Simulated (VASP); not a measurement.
These are PBEsol GGA, VASP's PBE PAW potentials (set 64) (plane waves; VASP) values and carry that method's errors.

VASP ran on this input.

**KPOINTS**
```
Automatic mesh
0
Gamma
13 13 13
0 0 0
```

**INCAR**
```
EDIFF = 1E-7
LWAVE = .FALSE.
ISMEAR = -5
ALGO = Normal
PREC = Accurate
NEDOS = 601   # DOS grid
NELM = 100
ISIF = 2   # forces and stress, cell fixed
LORBIT = 11
SYSTEM = ZrRu
LREAL = .FALSE.   # projection in real space or not
GGA = PS
LCHARG = .TRUE.
LMAXMIX = 4
LASPH = .TRUE.
ENCUT = 400   # plane-wave cut-off (eV)
```

File POSCAR:
```
ZrRu
1
    3.2308148098     0.0000000000    -0.0000000000
    0.0000000000     3.2308148098     0.0000000000
   -0.0000000000     0.0000000000     3.2308148098
Zr Ru
1 1
Direct
  0.5000000000   0.5000000000   0.5000000000
  0.0000000000   0.0000000000   0.0000000000
```

POTCAR, in this order: Zr_sv Ru_pv (PBE.64 set). Program: vasp_std.

For a metal the tetrahedron method with Blöchl corrections gives inexact stress and forces.

### Question
Predict the energy per atom (σ→0), band gap (on the k-mesh).

### Answer

| Item | Value |
|---|---|
| energy per atom (σ→0) | -990.1 kJ/mol of atoms |
| band gap (on the k-mesh) | none (metal, semimetal or under 0.01 eV) |

**OSZICAR**
```
...
DAV:   8    -0.205216323448E+02    0.12350E+00   -0.90149E-01  3313   0.539E+00    0.103E+00
DAV:   9    -0.205233499592E+02   -0.17176E-02   -0.21137E-02  3067   0.147E+00    0.136E-01
DAV:  10    -0.205230731138E+02    0.27685E-03   -0.20309E-03  3425   0.304E-01    0.334E-02
DAV:  11    -0.205230615266E+02    0.11587E-04   -0.44117E-05  3777   0.612E-02    0.920E-03
DAV:  12    -0.205230645853E+02   -0.30587E-05   -0.21309E-06  3650   0.111E-02    0.438E-03
DAV:  13    -0.205230635321E+02    0.10533E-05   -0.10321E-07  1769   0.326E-03    0.500E-04
DAV:  14    -0.205230635741E+02   -0.41996E-07   -0.10827E-08  1522   0.759E-04
   1 F= -.20523064E+02 E0= -.20523064E+02  d E =0.000000E+00
```

The structure comes from a computed database's ZrRu entry (Pm-3m); how it stands against other phases isn't given here. It was relaxed first.
